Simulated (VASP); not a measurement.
# Ga2PN (R3m) in VASP: relaxation of cell and atoms with PBEsol

Aim: the relaxation of cell and atoms of Ga2PN with PBEsol.

All numbers are computed with VASP 6.6.1; they aren't measurements. Logs are shortened: lines on timing, memory, paths and dates and some standing lists are left out, and cuts for length are marked.

## Step 1: The structure

The structure is trigonal, space group R3m (No. 160). Conventional cell: a = 3.521 Å, b = 3.521 Å, c = 17.249 Å, α = 90.00°, β = 90.00°, γ = 120.00°. Ga (site symmetry 3m) has 3 N at 2.16 Å and 1 P at 2.16 Å as nearest neighbours. Ga (site symmetry 3m) has 1 N at 2.16 Å and 3 P at 2.16 Å as nearest neighbours. N (site symmetry 3m) is surrounded by 4 Ga at 2.16 Å. P (site symmetry 3m) is surrounded by 4 Ga at 2.16 Å.

The cell comes from a database or a generator and needn't be the stable form of this composition.

## Step 2: Relaxation of cell and atoms, PBEsol

The input, INCAR:

```
PREC = Accurate
ENCUT = 600
EDIFF = 1E-7
ISMEAR = 0
SIGMA = 0.02
LREAL = F
LASPH = T
NELM = 100
ALGO = Normal
ISIF = 3
LWAVE = F
LCHARG = F
GGA = PS
IBRION = 2
NSW = 40
EDIFFG = -0.02
KPAR = 4
```

The input, KPOINTS:

```
regular mesh
0
Gamma
  8 8 8
```

The input, POSCAR:

```
Ga2PN
1.0
    0.0000000000     -2.4896565500     -2.4896565500
   -2.4896565500      0.0000000000     -2.4896565500
    2.4896565500      2.4896565500     -4.9793131000
Ga N P
2 1 1
Direct
    0.5000000000      0.5000000000      0.5000000000
    0.0000000000      0.0000000000      0.0000000000
    0.8750000000      0.8750000000      0.3750000000
    0.3750000000      0.3750000000      0.8750000000
```

Potentials or basis: VASP PAW PBE potentials, release 64 (Ga_d, N, P).

Run with:

```bash
cat potpaw_PBE.64/Ga_d/POTCAR potpaw_PBE.64/N/POTCAR potpaw_PBE.64/P/POTCAR > POTCAR
mpirun -np 4 vasp_std > vasp.out
```

OUTCAR:

```text
PREC = Accurate
   ENCUT = 600
   EDIFF = 1E-7
   ISMEAR = 0
   LREAL = F
   LASPH = T
   NELM = 100
   ISIF = 3
   GGA = PS
   IBRION = 2
   NSW = 40
   EDIFFG = -0.02

 ion  position               nearest neighbor table
   1  0.500  0.500  0.500-   3 2.16   4 2.16   3 2.16   3 2.16
   2  0.000  0.000  0.000-   3 2.16   4 2.16   4 2.16   4 2.16
   3  0.875  0.875  0.375-   1 2.16   1 2.16   1 2.16   2 2.16
   4  0.375  0.375  0.875-   2 2.16   2 2.16   1 2.16   2 2.16

  LATTYP: Found a trigonal (rhomboedric) cell.
 ALAT       =     6.0983881823
 COS(alpha) =     0.8333333333

  Lattice vectors:

 A1 = (   2.4896565500,   4.9793131000,  -2.4896565500)
 A2 = (   4.9793131000,   2.4896565500,  -2.4896565500)
 A3 = (   2.4896565500,   2.4896565500,  -4.9793131000)

Analysis of symmetry for initial positions (statically):
=====================================================================
 Subroutine PRICEL returns:
 Original cell was already a primitive cell.

 Routine SETGRP: Setting up the symmetry group for a
 trigonal (rhombohedral) supercell.

 Subroutine GETGRP returns: Found  6 space group operations
 (whereof  6 operations were pure point group operations)
 out of a pool of 12 trial point group operations.

The static configuration has the point symmetry C_3v.

Analysis of symmetry for dynamics (positions and initial velocities):
=====================================================================
 Subroutine PRICEL returns:
 Original cell was already a primitive cell.

 Routine SETGRP: Setting up the symmetry group for a
 trigonal (rhombohedral) supercell.

 Subroutine GETGRP returns: Found  6 space group operations
 (whereof  6 operations were pure point group operations)
 out of a pool of 12 trial point group operations.

The dynamic configuration has the point symmetry C_3v.

 Subroutine INISYM returns: Found  6 space group operations
 (whereof  6 operations are pure point group operations),
 and found     1 'primitive' translations

----------------------------------------------------------------------------------------

                                     Primitive cell

  volume of cell :      61.7274

  direct lattice vectors                    reciprocal lattice vectors
     0.000000000 -2.489656550 -2.489656550     0.100415457 -0.301246371 -0.100415457
    -2.489656550  0.000000000 -2.489656550    -0.301246371  0.100415457 -0.100415457
     2.489656550  2.489656550 -4.979313100     0.100415457  0.100415457 -0.100415457

  length of vectors
     3.520906059  3.520906059  6.098388182     0.333040394  0.333040394  0.173924673

  position of ions in fractional coordinates (direct lattice)
     0.500000000  0.500000000  0.500000000
     0.000000000  0.000000000  0.000000000
     0.875000000  0.875000000  0.375000000
     0.375000000  0.375000000  0.875000000

  ion indices of the primitive-cell ions
   primitive index   ion index
                 1           1
                 2           2
                 3           3
                 4           4

----------------------------------------------------------------------------------------

 KPOINTS: regular mesh

Automatic generation of k-mesh.
 Grid dimensions read from file:
 generate k-points for:    8    8    8

 Generating k-lattice:

  Cartesian coordinates                     Fractional coordinates (reciprocal lattice)
     0.012551932 -0.037655796 -0.012551932     0.125000000  0.000000000 -0.000000000
    -0.037655796  0.012551932 -0.012551932     0.000000000  0.125000000 -0.000000000
     0.012551932  0.012551932 -0.012551932     0.000000000  0.000000000  0.125000000

  Length of vectors
     0.041630049  0.041630049  0.021740584

  Shift w.r.t. Gamma in fractional coordinates (k-lattice)
     0.000000000  0.000000000  0.000000000

 Subroutine IBZKPT returns following result:
 ===========================================

 Found     65 irreducible k-points:

 Following reciprocal coordinates:
            Coordinates               Weight
  0.000000  0.000000  0.000000      1.000000
  0.125000  0.000000  0.000000      6.000000
  0.250000  0.000000  0.000000      6.000000
  0.375000  0.000000  0.000000      6.000000
  0.500000  0.000000  0.000000      3.000000
  0.125000  0.125000 -0.000000      6.000000
[... 16 lines left out ...]
  0.250000  0.000000  0.125000      6.000000
  0.375000  0.000000  0.125000      6.000000
 [... further k-points ...]
   k-points           NKPTS =     65   k-points in BZ     NKDIM =     65   number of bands    NBANDS=     22
   number of dos      NEDOS =    301   number of ions     NIONS =      4
   total plane-waves  NPLWV =  39200
   dimension x,y,z NGX =    28 NGY =   28 NGZ =   50
   dimension x,y,z NGXF=    56 NGYF=   56 NGZF=  100
   ions per type =               2   1   1
   NGX,Y,Z   is equivalent  to a cutoff of  13.22, 13.22, 13.63 a.u.
   NGXF,Y,Z  is equivalent  to a cutoff of  26.44, 26.44, 27.26 a.u.
 SYSTEM =  unknown system
   PREC   = accura    normal or accurate (medium, high low for compatibility)
   ISTART =      0    job   : 0-new  1-cont  2-samecut
   ICHARG =      2    charge: 1-file 2-atom 10-const
   ISPIN  =      1    spin polarized calculation?
   LNONCOLLINEAR =      F non collinear calculations
   LSORBIT =      F    spin-orbit coupling
   LASPH  =      T    aspherical Exc in radial PAW
   ENCUT  =  600.0 eV  44.10 Ry    6.64 a.u.   7.03  7.03 12.18*2*pi/ulx,y,z
   NELM   =    100;   NELMIN=  2; NELMDL= -5     # of ELM steps
   EDIFF  = 0.1E-06   stopping-criterion for ELM
   LREAL  =      F    real-space projection
   EDIFFG = -.2E-01   stopping-criterion for IOM
   NSW    =     40    number of steps for IOM
   IBRION =      2    ionic relax: 0-MD 1-quasi-New 2-CG
   NFREE  =      1    steps in history (QN), initial steepest desc. (CG)
   ISIF   =      3    stress and relaxation
   ISYM   =      2    0-nonsym 1-usesym 2-fastsym
   POTIM  = 0.5000    time-step for ionic-motion
   TEBEG  =    0.0;   TEEND  =   0.0 temperature during run
   PSTRESS=    0.0 pullay stress
   NELECT =      36.0000    total number of electrons
   NUPDOWN=      -1.0000    fix difference up-down
   EMIN   =  10.00;   EMAX   =-10.00  energy-range for DOS
   EFERMI =   0.00;   METHOD = LEGACY
   ISMEAR =     0;   SIGMA  =   0.02  broadening in eV -4-tet -1-fermi 0-gaus
   EFERMI_NEDOS =   21; number of points for ismear=-14 and -15
   IALGO  =     38    algorithm
   IMIX   =      4    mixing-type and parameters
     AMIX     =   0.40;   BMIX     =  1.00
     AMIX_MAG =   1.60;   BMIX_MAG =  1.00
  volume/ion in A,a.u.               =      15.43       104.14
  Fermi-wavevector in a.u.,A,eV,Ry     =   1.367780  2.584729 25.454078  1.870822
  Thomas-Fermi vector in A             =   2.493802
   LORBIT       =      0    0 simple, 1 ext, 2 COOP (PROOUT), +10 PAW based schemes
   GGA     = PS    functional components
   LHFCALC =     F    Hartree Fock is set to
   AEXX    =    0.0000 exact exchange contribution
   IVDW    =     0    specifies the selected vdW correction
   LEPSILON=     F    determine dielectric tensor
   LRPA    =     F    only Hartree local field effects (RPA)
 conjugate gradient relaxation of ions
 non-spin polarized calculation
 Gauss-broadening in eV      SIGMA  =   0.02
  energy-cutoff  :      600.00
  volume of cell :       61.73
 maximum number of plane-waves:      2090
   NGX = 15   NGY = 15   NGZ = 25

--------------------------------------- Ionic step        1  -------------------------------------------

 number of electron      36.0000009 magnetization

 Free energy of the ion-electron system (eV)
  ---------------------------------------------------
  ext. energy  EPLUGINS =         0.00000000
  ---------------------------------------------------
  free energy    TOTEN  =       -21.18975687 eV

  energy without entropy =      -21.18975687  energy(sigma->0) =      -21.18975687

------------------------ aborting loop because EDIFF is reached ----------------------------------------

  FORCE on cell =-STRESS in cart. coord.  units (eV):
  Direction    XX          YY          ZZ          XY          YZ          ZX
  --------------------------------------------------------------------------------------
  -------------------------------------------------------------------------------------
  Total        1.9706929      1.9706929      1.9706929     -0.2137816      0.2137816      0.2137816
  in kB       51.1506567     51.1506567     51.1506567     -5.5488454      5.5488454      5.5488454
  external PRESSURE =      51.1506567 kB  Pullay stress =       0.0000000 kB
[... 95 lines left out ...]
  FREE ENERGIE OF THE ION-ELECTRON SYSTEM (eV)
  ---------------------------------------------------
  free  energy   TOTEN  =       -21.8568603431 eV

  energy  without entropy=      -21.8567678544  energy(sigma->0) =      -21.85681410

[... ionic steps 4 to 7 ...]

--------------------------------------- Ionic step        8  -------------------------------------------

 number of electron      35.9999992 magnetization

------------------------ aborting loop because EDIFF is reached ----------------------------------------

  FORCE on cell =-STRESS in cart. coord.  units (eV):
  Direction    XX          YY          ZZ          XY          YZ          ZX
  --------------------------------------------------------------------------------------
  -------------------------------------------------------------------------------------
  Total       -0.0739858     -0.0739858     -0.0739858      0.0531691     -0.0531691     -0.0531691
  in kB       -1.9055475     -1.9055475     -1.9055475      1.3693994     -1.3693994     -1.3693994
  external PRESSURE =      -1.9055475 kB  Pullay stress =       0.0000000 kB
[... 61 lines left out ...]
  energy  without entropy=      -21.9612283065  energy(sigma->0) =      -21.96137406

--------------------------------------- Ionic step       10  -------------------------------------------

 number of electron      35.9999993 magnetization

 Free energy of the ion-electron system (eV)
  ---------------------------------------------------
  ext. energy  EPLUGINS =         0.00000000
  ---------------------------------------------------
  free energy    TOTEN  =       -21.96199573 eV

  energy without entropy =      -21.96170797  energy(sigma->0) =      -21.96185185

 E-fermi :   5.9243     XC(G=0): -10.8524

 val. band max:        5.9240031950   @ k =   0.0000   0.0000   0.3750
 cond. band min:       5.9649016694   @ k =   0.0000   0.0000   0.2500
 fundamental gap:      0.0408984744
 Fermi energy:         5.9242526573

 k-point     1 :       0.0000    0.0000    0.0000
  band No.  band energies     occupation
      1     -10.4597      2.00000
      2      -9.4394      2.00000
      3      -9.4394      2.00000
      4      -9.4111      2.00000
      5      -9.3425      2.00000
      6      -9.3425      2.00000
[... 574 lines left out ...]
      6      -9.1276      2.00000
[... 14 lines left out ...]
     21       9.5550      0.00000
     22      10.9707      0.00000

 [... further k-points ...]

------------------------ aborting loop because EDIFF is reached ----------------------------------------

  FORCE on cell =-STRESS in cart. coord.  units (eV):
  Direction    XX          YY          ZZ          XY          YZ          ZX
  --------------------------------------------------------------------------------------
  -------------------------------------------------------------------------------------
  Total        0.0184452      0.0184452      0.0184452      0.0263854     -0.0263854     -0.0263854
  in kB        0.4757732      0.4757732      0.4757732      0.6805822     -0.6805822     -0.6805822
  external PRESSURE =       0.4757732 kB  Pullay stress =       0.0000000 kB
[... 19 lines left out ...]
  FREE ENERGIE OF THE ION-ELECTRON SYSTEM (eV)
  ---------------------------------------------------
  free  energy   TOTEN  =       -21.9619957325 eV

  energy  without entropy=      -21.9617079714  energy(sigma->0) =      -21.96185185

 reached required accuracy - stopping structural energy minimisation
```

Run time: 6.4 min. Hardware: 4 MPI ranks of Intel Xeon Platinum 8488C (Sapphire Rapids), shared host; peak memory 0.27 GiB.

What came out:

* Free energy: -21.9620 eV
* Relaxed volume: 15.53 Å³/atom
* Relaxed cell: a = 3.508 Å, b = 3.508 Å, c = 6.170 Å, α = 73.48°, β = 73.48°, γ = 60.00°
* Space group after relaxing (to 0.05 Å): R3m (No. 160)
* Energy gained by relaxing: 193.1 meV/atom
* Ionic steps: 10
* Pressure after relaxing: 0.0 GPa
* Largest force after relaxing: 0.014 eV/Å
* Band gap on the k mesh: none (metal or under the smearing width)

Forces on the atoms (eV/Å):
```
Ga  -0.007 -0.007  0.007
Ga   0.001  0.001 -0.001
N   -0.002 -0.002  0.002
P    0.008  0.008 -0.008
```

Step by step:
| step | energy change (eV) | largest force (eV/Å) | pressure (GPa) | volume (Å³) |
| --- | --- | --- | --- | --- |
| 1 | 0.0000 | 3.8629 | 5.12 | 61.73 |
| 2 | -0.6643 | 0.6248 | -5.86 | 66.23 |
| 3 | -0.6671 | 0.8479 | -5.38 | 65.92 |
| 4 | -0.7375 | 0.6458 | 2.01 | 61.51 |
| 5 | -0.7517 | 0.3670 | -0.40 | 62.72 |
| 6 | -0.7684 | 0.2176 | 0.34 | 62.07 |
| 7 | -0.7690 | 0.2347 | 0.51 | 61.92 |
| 8 | -0.7717 | 0.0811 | -0.19 | 62.21 |
| 9 | -0.7718 | 0.0644 | -0.11 | 62.17 |
| 10 | -0.7722 | 0.0143 | 0.05 | 62.11 |

Final structure:
```cif
data_structure
_symmetry_space_group_name_H-M 'P 1'
_symmetry_Int_Tables_number 1
_cell_length_a 3.5080
_cell_length_b 3.5080
_cell_length_c 6.1702
_cell_angle_alpha 73.485
_cell_angle_beta 73.485
_cell_angle_gamma 60.000
_cell_volume 62.11
loop_
_atom_site_label
_atom_site_type_symbol
_atom_site_fract_x
_atom_site_fract_y
_atom_site_fract_z
_atom_site_occupancy
Ga1 Ga 0.51083 0.51083 0.46752 1
Ga2 Ga 0.98699 0.98699 0.03902 1
N1 N 0.87547 0.87547 0.37360 1
P1 P 0.37672 0.37672 0.86985 1
```

Caveat: the PAW data sets were made with another functional, which shifts forces and pressure a little.
